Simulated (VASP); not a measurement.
CdSe (wurtzite):

```xyz
4
Lattice="2.1500 -3.7239 0.0000 2.1500 3.7239 0.0000 0.0000 0.0000 7.0100" Properties=species:S:1:pos:R:3 pbc="T T T"
Cd     2.1500    -1.2413     3.5050
Cd     2.1500     1.2413     0.0000
Se     2.1500    -1.2413     6.1408
Se     2.1500     1.2413     2.6358
```

The lowest empty band near Γ, direction in plane, from PBE with spin-orbit coupling in VASP (PAW); its two spin partners are averaged. The gap over the points computed is 0.55 eV, and the next band on that side lies 1.53 eV away at the edge.

Settings: 400 eV cut-off, 7×7×4 Γ-centred mesh, Gaussian smearing of 0.050 eV, potentials Cd Se.

```
distance from the edge in k (1/Å)  distance in energy (meV)
---------------------------------  ------------------------
0.025                                                  35.8
0.035                                                  66.7
0.050                                                 125.0
0.070                                                 217.0
```

Task: Fit E(1 + αE) = ħ²k²/2m* (ħ²/2m0 = 3.810 eV Å²) and predict the row at 0.095 1/Å.

Result: Least squares on the energies gives the electron mass m* = 0.063 m0 and α = 1.70 per eV, and so 344.8 meV. The run gave 344.2 meV, -0.6 meV from the fit. So light an electron mass at Γ scales with the gap, and carries this level's error in it.

Left out are the points nearer to the edge than 0.025 1/Å. The levels carry 0.1 meV.

The compound is CdSe in the wurtzite structure. The cell was not relaxed at this level.
